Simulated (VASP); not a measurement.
Here is a VASP 6.6.1 calculation.

File INCAR:

```
SYSTEM = Hg3BRu
PREC = Accurate
ENCUT = 600
EDIFF = 1E-6
ISMEAR = 0
SIGMA = 0.1
LREAL = .FALSE.
LASPH = .TRUE.
NELM = 100
ALGO = Normal
ISIF = 3
LWAVE = .FALSE.
LCHARG = .FALSE.
GGA = PE
IBRION = 2
NSW = 90
EDIFFG = -0.04
```

KPOINTS

```
regular mesh
0
G
  4 4 4
  0 0 0
```

The input POSCAR:

```
Hg3BRu
1.0
    4.7682908900      0.0000000000      0.0000000000
    0.0000000000      4.7682908900      0.0000000000
    0.0000000000      0.0000000000      4.7682908900
B Hg Ru
1 3 1
Direct
    0.5000000000      0.5000000000      0.5000000000
    0.5000000000      0.0000000000      0.0000000000
    0.0000000000      0.5000000000      0.0000000000
    0.0000000000      0.0000000000      0.5000000000
    0.0000000000      0.0000000000      0.0000000000
```

Potentials or basis: VASP PAW PBE potentials, release 64 (B, Hg, Ru_pv).

The run is started by

```sh
$ cat potpaw_PBE.64/B/POTCAR potpaw_PBE.64/Hg/POTCAR potpaw_PBE.64/Ru_pv/POTCAR > POTCAR
$ mpirun -np 1 vasp_std > vasp.out
```

(1) What does it give for the relaxed cell?

(2) Predict the relaxed volume.

(3) What does it give for the space group after relaxing (to 0.05 Å)?

(4) Estimate the band gap on the k mesh.

Answers

(1) a = 5.221 Å, b = 5.221 Å, c = 5.221 Å, α = 90.00°, β = 90.00°, γ = 90.00°.

(2) 28.46 Å³/atom.

(3) Pm-3m (No. 221).

(4) none (metal or under the smearing width).

Caveat: the volume moved by over 15 % at a fixed basis, so the end points are rough.

Time and hardware: the PBE cell relaxation behind this (5 atoms in its input) took 3.9 min of wall time on one MPI rank of Intel Xeon Platinum 8375C (Ice Lake). The host was shared with other jobs.
